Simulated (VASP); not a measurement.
# B32N31 (a cell with a defect) in VASP: single point with HSE06

Aim: the single point of B32N31 (a cell with a defect) with HSE06.

Program: VASP 6.6.1. These are calculated values, not measurements. Logs are shortened: lines on timing, memory, paths and dates and some standing lists are left out, and cuts for length are marked.

### 1 The cell of the first run

The cell holds a defect, 63 atoms: a = 7.161 Å, b = 7.161 Å, c = 7.161 Å, α = 90.00°, β = 90.00°, γ = 90.00°.

### 2 Single point, HSE06, collinear spin

Input file POSCAR:

```
B32N31
1.0
    7.1611229300      0.0000000000      0.0000000000
    0.0000000000      0.0000000000     -7.1611229300
    0.0000000000      7.1611229300      0.0000000000
B N
32 31
Direct
    0.0004653032      0.0000373619      0.0005261390
    0.0027066547      0.2511593242      0.2504381527
    0.2484640269     -0.0022194366      0.2485126832
    0.2503577948      0.2511534704      0.0027741381
   -0.0000079059      0.0002376893      0.5007964103
    0.0030908412      0.2506599684      0.7472151944
    0.2495088245      0.0002305048      0.7503126236
    0.2614441125      0.2421713219      0.4888871357
    0.0031591311      0.4991277110      0.0032328155
    0.0000166674      0.7495730465      0.2495853062
    0.2617543023      0.5076424710      0.2618256848
    0.2495243123      0.7495665092      0.0000818139
    0.0026796214      0.4987075498      0.4999342696
    0.0004349628      0.7497537356      0.7498758928
    0.2503621878      0.4986955084      0.7476329022
    0.2484089353      0.7520597148      0.5018737736
    0.5007348510      0.0002147216      0.0000542733
    0.4888445093      0.2421356931      0.2614602180
    0.7502568372      0.0002115760      0.2495670508
    0.7471585392      0.2506439425      0.0031373346
    0.5017803032     -0.0022280857      0.5018394727
    0.4998574044      0.2511470967      0.7476118850
    0.7497797125      0.0000401033      0.7498455086
    0.7475300858      0.2511418815      0.4999366985
    0.4998642385      0.4986909896      0.0027415648
    0.5017903023      0.7520501369      0.2484892247
    0.7475607337      0.4986856212      0.2504321144
    0.7498051934      0.7497576723      0.0005028586
    0.4885287665      0.5076503001      0.4885991834
    0.5007241522      0.7495784446      0.7502894392
    0.7471007536      0.4991501547      0.7471742558
    0.7502245161      0.7495746692      0.5007919570
    0.1248310168      0.1224134764      0.3738541906
    0.1308715985      0.3763083008      0.1309545411
    0.3737867281      0.1223850928      0.1248978273
    0.1251715954      0.1259334947      0.8756374168
    0.1308146584      0.3735282804      0.6194945499
    0.3764477126      0.1223857790      0.6254881203
    0.3751216562      0.3749114122      0.8752009868
    0.1248023540      0.6274551777      0.3765566149
    0.1240342894      0.8736043694      0.1241012915
    0.3764939035      0.6274440504      0.1248761816
    0.3751120503      0.8749155468      0.3751827931
    0.1251688028      0.6238851470      0.8747609665
    0.1240058910      0.8762260717      0.6263004080
    0.3737386234      0.6274169534      0.6254642950
    0.3751127799      0.8749112214      0.8751810296
    0.6254135348      0.1223741229      0.3765113756
    0.6194287305      0.3735214265      0.1308708990
    0.8755706722      0.1259256825      0.1252350751
    0.8751056245      0.3749187797      0.3751801857
    0.6250613934      0.1259252298      0.8747323991
    0.6193291212      0.3763015257      0.6194064434
    0.8746666895      0.1259322222      0.6251365817
    0.8751159163      0.3748966114      0.8751793569
    0.6253877746      0.6274191755      0.3738072633
    0.6262281099      0.8762169568      0.1240732766
    0.8746905396      0.6238888668      0.1252383388
    0.8751166031      0.8749137975      0.3751894452
    0.6250640226      0.6238868786      0.8756075105
    0.6262003159      0.8736002505      0.6262672410
    0.8755388300      0.6238892182      0.6251387818
    0.8751185560      0.8749139159      0.8751852898
```

Input file INCAR.step1:

```
SYSTEM = B32N31
ALGO = Normal
EDIFF = 1E-5
ENCUT = 520
GGA = PE
ISIF = 2
ISMEAR = -1
ISPIN = 2
LASPH = .True.
LORBIT = 11
LREAL = Auto
LUSENCCL = .False.
LWAVE = .True.
MAGMOM = 0 0 0 0 0 0 0 0.07 0 0 0.07 0 0 0 0 0 0 0.07 0 0 0 0 0 0 0 0 0 0 0.07 0 0 0 0.01 0 0.01 0 0 0.01 0 0.01 0 0.01 0 0 0 0.01 0.01 0.01 0 0 0 0 0 0 0 0.01 0 0 0.01 0 0 0 0
NBANDS = 166
NELM = 150
NUPDOWN = 1.0
PREC = Accurate
SIGMA = 0.01
```

Input file INCAR.step2:

```
SYSTEM = B32N31
ALGO = Normal
EDIFF = 1E-6
ENCUT = 520
GGA = PE
HFSCREEN = 0.2079
ISIF = 2
ISMEAR = -1
ISPIN = 2
ISTART = 1
LASPH = .True.
LCHARG = .True.
LELF = .True.
LHFCALC = .True.
LORBIT = 11
LREAL = Auto
LUSENCCL = .False.
LVHAR = .True.
LWAVE = .False.
MAGMOM = 0 0 0 0 0 0 0 0.07 0 0 0.07 0 0 0 0 0 0 0.07 0 0 0 0 0 0 0 0 0 0 0.07 0 0 0 0.01 0 0.01 0 0 0.01 0 0.01 0 0.01 0 0 0 0.01 0.01 0.01 0 0 0 0 0 0 0 0.01 0 0 0.01 0 0 0 0
NBANDS = 166
NELM = 150
NUPDOWN = 1.0
PREC = Accurate
PRECFOCK = Fast
SIGMA = 0.01
```

Input file KPOINTS:

```
k-points
0
Gamma
  1 1 1
  0 0 0
```

Potentials or basis: VASP PAW PBE potentials, release 64 (B, N).

Command:

```
$ cat potpaw_PBE.64/B/POTCAR potpaw_PBE.64/N/POTCAR > POTCAR
$ cp INCAR.step1 INCAR
$ mpirun -np 1 vasp_gam > vasp.out
$ cp INCAR.step2 INCAR
$ mpirun -np 1 vasp_gam > vasp.out
```

OUTCAR:

```text
SYSTEM = B32N31
   EDIFF = 1E-6
   ENCUT = 520
   GGA = PE
   HFSCREEN = 0.2079
   ISIF = 2
   ISMEAR = -1
   ISPIN = 2
   ISTART = 1
   LASPH = .True.
   LHFCALC = .True.
   LORBIT = 11
   LREAL = Auto
   NELM = 150
   NUPDOWN = 1.0
   PREC = Accurate
   PRECFOCK = Fast

 ion  position               nearest neighbor table
   1  0.000  0.000  0.001-  41 1.54  36 1.55  50 1.55  63 1.55
   2  0.003  0.251  0.250-  34 1.54  33 1.55  51 1.56  50 1.56
   3  0.248  0.998  0.249-  41 1.54  35 1.54  33 1.54  43 1.56
   4  0.250  0.251  0.003-  34 1.54  35 1.55  39 1.56  36 1.56
   5  1.000  0.000  0.501-  45 1.54  33 1.55  54 1.55  59 1.55
   6  0.003  0.251  0.747-  36 1.55  54 1.55  37 1.56  55 1.57
   7  0.250  0.000  0.750-  45 1.54  38 1.55  36 1.55  47 1.55
   8  0.261  0.242  0.489-  38 1.54  33 1.54  37 1.62
   9  0.003  0.499  0.003-  58 1.55  44 1.55  34 1.56  55 1.57
  10  0.000  0.750  0.250-  41 1.54  40 1.55  58 1.55  59 1.55
  11  0.262  0.508  0.262-  42 1.54  40 1.54  34 1.63
  12  0.250  0.750  0.000-  41 1.54  42 1.55  44 1.55  47 1.55
  13  0.003  0.499  0.500-  37 1.54  40 1.55  51 1.56  62 1.56
  14  0.000  0.750  0.750-  45 1.54  44 1.55  62 1.55  63 1.55
  15  0.250  0.499  0.748-  37 1.54  46 1.55  39 1.56  44 1.56
  16  0.248  0.752  0.502-  45 1.54  40 1.54  46 1.54  43 1.56
  17  0.501  0.000  0.000-  57 1.54  35 1.55  52 1.55  47 1.55
[... 44 lines left out ...]
  62  0.876  0.624  0.625-  31 1.55  32 1.55  14 1.55  13 1.56
  63  0.875  0.875  0.875-  14 1.55  28 1.55  23 1.55   1 1.55

  LATTYP: Found a simple cubic cell.
 ALAT       =     7.1611229300

  Lattice vectors:

 A1 = (   7.1611229300,   0.0000000000,   0.0000000000)
 A2 = (   0.0000000000,   0.0000000000,  -7.1611229300)
 A3 = (   0.0000000000,   7.1611229300,   0.0000000000)

Analysis of symmetry for initial positions (statically):
=====================================================================
 Subroutine PRICEL returns:
 Original cell was already a primitive cell.

 Routine SETGRP: Setting up the symmetry group for a
 simple cubic supercell.

 Subroutine GETGRP returns: Found  1 space group operations
 (whereof  1 operations were pure point group operations)
 out of a pool of 48 trial point group operations.

The static configuration has the point symmetry C_1 .

Analysis of symmetry for dynamics (positions and initial velocities):
=====================================================================
 Subroutine PRICEL returns:
 Original cell was already a primitive cell.

 Routine SETGRP: Setting up the symmetry group for a
 simple cubic supercell.

 Subroutine GETGRP returns: Found  1 space group operations
 (whereof  1 operations were pure point group operations)
 out of a pool of 48 trial point group operations.

The dynamic configuration has the point symmetry C_1 .

Analysis of structural, dynamic, and magnetic symmetry:
=====================================================================
 Subroutine PRICEL returns:
 Original cell was already a primitive cell.

 Routine SETGRP: Setting up the symmetry group for a
 simple cubic supercell.

 Subroutine GETGRP returns: Found  1 space group operations
 (whereof  1 operations were pure point group operations)
 out of a pool of 48 trial point group operations.

The overall configuration has the point symmetry C_1 .

 Subroutine INISYM returns: Found  1 space group operations
 (whereof  1 operations are pure point group operations),
 and found     1 'primitive' translations

----------------------------------------------------------------------------------------

                                     Primitive cell

  volume of cell :     367.2344

[... 198 lines left out ...]
   NUPDOWN=       1.0000    fix difference up-down
   EMIN   =  10.00;   EMAX   =-10.00  energy-range for DOS
   EFERMI =   0.00;   METHOD = LEGACY
   ISMEAR =    -1;   SIGMA  =   0.01  broadening in eV -4-tet -1-fermi 0-gaus
   EFERMI_NEDOS =   21; number of points for ismear=-14 and -15
   IALGO  =     38    algorithm
   IMIX   =      1    mixing-type and parameters
     AMIX     =   0.40;   BMIX     =  1.00
     AMIX_MAG =   1.60;   BMIX_MAG =  1.00
  volume/ion in A,a.u.               =       5.83        39.34
  Fermi-wavevector in a.u.,A,eV,Ry     =   1.442065  2.725108 28.294029  2.079552
  Thomas-Fermi vector in A             =   2.560627
   LORBIT       =     11    0 simple, 1 ext, 2 COOP (PROOUT), +10 PAW based schemes
   GGA     = PE    functional components
   LHFCALC =     T    Hartree Fock is set to
   PRECFOCK=fast      Normal, Fast or Accurate (Low or Medium for compatibility)
   ENCUT4O =  -1.0   cutoff for four orbital integrals eV
   NKREDX  =     1    reduce k-point grid by
   NKREDY  =     1    reduce k-point grid by
   NKREDZ  =     1    reduce k-point grid by
   AEXX    =    0.2500 exact exchange contribution
   HFSCREEN=    0.2079 screening length (either q_TF or 0.3 A-1)
   HFSCREENC=   0.2079 screening length for correlation (either q_TF or 0.3 A-1)
   ENCUTFOCK=  -1.0 apply spherical cutoff to Coloumb kernel
   IVDW    =     0    specifies the selected vdW correction
   LEPSILON=     F    determine dielectric tensor
   LRPA    =     F    only Hartree local field effects (RPA)
 spin polarized calculation
  energy-cutoff  :      520.00
  volume of cell :      367.23
 maximum number of plane-waves:      4922
 NGX is ok and might be reduce to    54
  NGX = 28; NGY = 28; NGZ = 28

 number of electron     251.0000101 magnetization       1.0000001

 Free energy of the ion-electron system (eV)
  ---------------------------------------------------
  ext. energy  EPLUGINS =         0.00000000
  ---------------------------------------------------
  free energy    TOTEN  =      -631.05294530 eV

  energy without entropy =     -631.05294530  energy(sigma->0) =     -631.05294530

 E-fermi :   6.8081     XC(G=0): -10.5350

 val. band max:       10.1692184557   @ k =   0.0000   0.0000   0.0000
 cond. band min:      12.4027906398   @ k =   0.0000   0.0000   0.0000
 fundamental gap:      2.2335721841
 Fermi energy:        10.4069306390

 spin component 1

 k-point     1 :       0.0000    0.0000    0.0000
  band No.  band energies     occupation
      1     -15.6188      1.00000
      2     -13.5456      1.00000
      3     -13.5346      1.00000
      4     -13.5326      1.00000
      5     -13.5093      1.00000
      6     -13.4778      1.00000
[... 129 lines left out ...]
    136      15.3704      0.00000
    137      15.5773      0.00000
 Fermi energy:         6.8081050891

 spin component 2

 k-point     1 :       0.0000    0.0000    0.0000
  band No.  band energies     occupation
      1     -15.6032      1.00000
      2     -13.5231      1.00000
      3     -13.5211      1.00000
      4     -13.5142      1.00000
      5     -13.4955      1.00000
      6     -13.4722      1.00000
[... 129 lines left out ...]
    136      15.3800      0.00000
    137      15.6092      0.00000
 [bands above 137 left out]

------------------------ aborting loop because EDIFF is reached ----------------------------------------

  FORCE on cell =-STRESS in cart. coord.  units (eV):
  Direction    XX          YY          ZZ          XY          YZ          ZX
  --------------------------------------------------------------------------------------
  -------------------------------------------------------------------------------------
  Total        2.8455826      2.8466164     20.0984131     -0.0741818     -0.0028333      0.0141685
  in kB       12.4147618     12.4192723     87.6857386     -0.3236418     -0.0123610      0.0618146
  external PRESSURE =      37.5065909 kB  Pullay stress =       0.0000000 kB

 VOLUME and BASIS-vectors are now :
 -----------------------------------------------------------------------------
  energy-cutoff  :      520.00
  volume of cell :      367.23
      direct lattice vectors                 reciprocal lattice vectors
     7.161122930  0.000000000  0.000000000     0.139642904 -0.000000000  0.000000000
     0.000000000  0.000000000 -7.161122930     0.000000000  0.000000000 -0.139642904
     0.000000000  7.161122930  0.000000000    -0.000000000  0.139642904  0.000000000

 POSITION                                       TOTAL-FORCE (eV/Angst)
 -----------------------------------------------------------------------------------
      0.00333      0.00377     -0.00027        -0.270184     -0.269449     -0.119521
      0.01938      1.79342     -1.79858        -0.391796      0.180108      0.152181
      1.77928      1.77963     -7.14523         0.124123      0.130109      0.121218
      1.79284      0.01987     -1.79854         0.181947     -0.388647      0.151863
      7.16107      3.58626     -0.00170        -0.263799     -0.012991     -0.034398
      0.02213      5.35090     -1.79501        -0.368344      0.366289      0.405683
[... 55 lines left out ...]
      6.26984      4.47670     -4.46775        -0.013222     -0.090576      0.061539
      6.26683      6.26731     -6.26537         0.000323      0.000349      0.002011
 -----------------------------------------------------------------------------------
    total drift:                               -0.003207     -0.003098     -0.009300

  FREE ENERGIE OF THE ION-ELECTRON SYSTEM (eV)
  ---------------------------------------------------
  free  energy   TOTEN  =      -631.0529452981 eV

  energy  without entropy=     -631.0529452981  energy(sigma->0) =     -631.05294530

 total charge

# of ion       s       p       d       tot
------------------------------------------
    1        0.686   1.388   0.000   2.074
    2        0.686   1.385   0.000   2.071
    3        0.690   1.399   0.000   2.089
    4        0.686   1.385   0.000   2.071
    5        0.688   1.390   0.000   2.078
    6        0.681   1.362   0.000   2.043
[... 55 lines left out ...]
   62        1.217   2.804   0.000   4.022
   63        1.218   2.805   0.000   4.024
--------------------------------------------------
tot         59.659 130.582   0.000 190.241

 magnetization (x)

# of ion       s       p       d       tot
------------------------------------------
    1        0.000   0.000   0.000   0.000
    2       -0.000  -0.001   0.000  -0.001
    3        0.001   0.001   0.000   0.002
    4       -0.000  -0.001   0.000  -0.001
    5        0.001   0.004   0.000   0.005
    6       -0.000  -0.001   0.000  -0.001
[... 55 lines left out ...]
   62        0.000   0.000   0.000   0.000
   63       -0.000   0.001   0.000   0.000
--------------------------------------------------
tot          0.130   0.519   0.000   0.649
```

Run time: 13 min. Hardware: 1 × NVIDIA H100 80GB with 1 thread of AMD EPYC 7R13 (Zen 3), shared host; peak memory 1.4 GiB.

Results:

```yaml
Free_energy: -631.0529 eV
Pressure: 3.8 GPa
Largest_force: 1.355 eV/Å
Net_moment: 1.00 μB per cell
Site_moments: B +0.00, -0.00, +0.01, +0.12 (each value once); N +0.01, +0.00, -0.00 (each value once) μB
Valence_electrons_inside_the_program's_atomic_spheres: B 2.07, 2.09, 2.08, 2.04, 1.90 (each value once); N 4.03, 3.99, 4.02, 4.04, 3.98 (each value once)
```

Forces in eV/Å, atoms in the order of the input:
```
B   -0.270 -0.269 -0.120
B   -0.392  0.180  0.152
B    0.124  0.130  0.121
B    0.182 -0.389  0.152
B   -0.264 -0.013 -0.034
B   -0.368  0.366  0.406
B    0.013  0.265 -0.033
B   -0.706  0.704  0.906
B   -0.371 -0.372 -0.412
B   -0.266  0.014  0.032
B   -0.711 -0.710 -0.908
B    0.012 -0.265  0.032
B   -0.393 -0.178 -0.148
B   -0.270  0.268  0.114
B    0.180  0.388 -0.149
B    0.130 -0.127 -0.123
B   -0.015 -0.264 -0.037
B    0.704 -0.701  0.904
B    0.262  0.016 -0.036
B    0.365 -0.365  0.404
B   -0.129 -0.126  0.122
B   -0.179  0.387  0.150
B    0.269  0.269 -0.118
B    0.388 -0.181  0.149
B   -0.177 -0.390 -0.151
B   -0.124  0.127 -0.125
B    0.387  0.178 -0.151
B    0.268 -0.269  0.117
B    0.702  0.704 -0.901
B   -0.018  0.262  0.036
B    0.366  0.365 -0.406
B    0.262 -0.018  0.036
N    0.415 -0.157 -0.283
N    0.362  0.359  0.218
N   -0.156  0.410 -0.287
N    0.091 -0.014 -0.060
N    0.360 -0.361 -0.215
N    0.158 -0.416 -0.287
N   -0.003 -0.003 -0.001
N    0.419  0.158  0.290
N    0.057  0.056  0.005
N    0.156  0.418  0.289
N   -0.001  0.000  0.001
N    0.091  0.015  0.062
N    0.057 -0.057 -0.003
N   -0.157 -0.409  0.280
N    0.002  0.000  0.002
N   -0.412  0.157 -0.287
N   -0.360  0.360 -0.213
N   -0.013  0.091 -0.060
N    0.003  0.002  0.001
N   -0.089  0.014 -0.060
N   -0.353 -0.353  0.218
N    0.014 -0.091 -0.061
N    0.002  0.002 -0.002
N   -0.408 -0.156  0.282
N   -0.056  0.057 -0.003
N    0.015  0.090  0.063
N    0.001 -0.001  0.002
N   -0.089 -0.013  0.061
N   -0.057 -0.057  0.004
N   -0.013 -0.091  0.062
N    0.000  0.000  0.002
```

Caveat: the k points lie up to 0.88 Å⁻¹ apart, too coarse for converged energies, forces and pressures; the PAW data sets were made with another functional, which shifts forces and pressure a little; the total moment is fixed, so each spin has its own Fermi level and the state may be an excited one.
